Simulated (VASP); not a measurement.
Input of a VASP 6.6.1 run:

The input INCAR:

```
SYSTEM = ZnP
ALGO = Normal
EDIFF = 1E-6
ENCUT = 520
GGA = RP
ISIF = 2
ISMEAR = -1
LASPH = .TRUE.
LCHARG = .FALSE.
LREAL = .FALSE.
LWAVE = .FALSE.
NBANDS = 16
NELM = 80
PREC = Accurate
SIGMA = 0.05
```

The input KPOINTS:

```
k-points
0
G
  8 8 8
  0 0 0
```

The input POSCAR:

```
ZnP
1.0
    3.4193851600      0.0000000000      0.0000000000
    0.0000000000      3.4193851600      0.0000000000
    0.0000000000      0.0000000000      3.4193851600
Zn P
1 1
Direct
    0.0000000000      0.0000000000      0.0000000000
    0.5000000000      0.5000000000      0.5000000000
```

The input KPOINTS_OPT:

```
path GXMGRX,MR
15
line-mode
reciprocal
 0.0000000000  0.0000000000  0.0000000000  G
 0.0000000000  0.5000000000  0.0000000000  X

 0.0000000000  0.5000000000  0.0000000000  X
 0.5000000000  0.5000000000  0.0000000000  M

 0.5000000000  0.5000000000  0.0000000000  M
 0.0000000000  0.0000000000  0.0000000000  G

 0.0000000000  0.0000000000  0.0000000000  G
 0.5000000000  0.5000000000  0.5000000000  R

 0.5000000000  0.5000000000  0.5000000000  R
 0.0000000000  0.5000000000  0.0000000000  X

 0.5000000000  0.5000000000  0.0000000000  M
 0.5000000000  0.5000000000  0.5000000000  R
```

Potentials or basis: VASP PAW PBE potentials, release 64 (Zn, P).

Launch:

```console
$ cat potpaw_PBE.64/Zn/POTCAR potpaw_PBE.64/P/POTCAR > POTCAR
$ mpirun -np 1 vasp_std > vasp.out
```

Predict the pressure.

-10.1 GPa.

What does it give for the band gap along the path?

None (metal or under the smearing width).

Levels at the corners of the path, in eV from the Fermi level:
| point | band 5 | band 6 | band 7 | band 8 | band 9 | band 10 | band 11 | band 12 | band 13 | band 14 |
| --- | --- | --- | --- | --- | --- | --- | --- | --- | --- | --- |
| Γ | -6.64 | -6.64 | -0.17 | -0.17 | -0.17 | -0.17 | 5.49 | 5.49 | 10.85 | 10.85 |
| X | -6.77 | -6.63 | -5.72 | 1.16 | 1.16 | 3.94 | 4.42 | 6.30 | 6.30 | 6.92 |
| X | -6.77 | -6.63 | -5.72 | 1.16 | 1.16 | 3.94 | 4.42 | 6.30 | 6.30 | 6.92 |
| M | -6.55 | -6.30 | -3.95 | -3.95 | -1.87 | 1.62 | 7.90 | 7.90 | 8.38 | 9.70 |
| M | -6.55 | -6.30 | -3.95 | -3.95 | -1.87 | 1.62 | 7.90 | 7.90 | 8.38 | 9.70 |
| Γ | -6.64 | -6.64 | -0.17 | -0.17 | -0.17 | -0.17 | 5.49 | 5.49 | 10.85 | 10.85 |
| Γ | -6.64 | -6.64 | -0.17 | -0.17 | -0.17 | -0.17 | 5.49 | 5.49 | 10.85 | 10.85 |
| R | -6.54 | -6.54 | -1.73 | -1.73 | -1.73 | 1.17 | 1.27 | 1.27 | 1.27 | 17.35 |
| R | -6.54 | -6.54 | -1.73 | -1.73 | -1.73 | 1.17 | 1.27 | 1.27 | 1.27 | 17.35 |
| X | -6.77 | -6.63 | -5.72 | 1.16 | 1.16 | 3.94 | 4.42 | 6.30 | 6.30 | 6.92 |
| M | -6.55 | -6.30 | -3.95 | -3.95 | -1.87 | 1.62 | 7.90 | 7.90 | 8.38 | 9.70 |
| R | -6.54 | -6.54 | -1.73 | -1.73 | -1.73 | 1.17 | 1.27 | 1.27 | 1.27 | 17.35 |

Caveat: the PAW data sets were made with another functional, which shifts forces and pressure a little.

Timing: the RPBE band structure behind this (2 atoms in its input) took 26 s (wall time) on one MPI rank of Intel Xeon Platinum 8488C (Sapphire Rapids). The host was shared, so the time is rough.
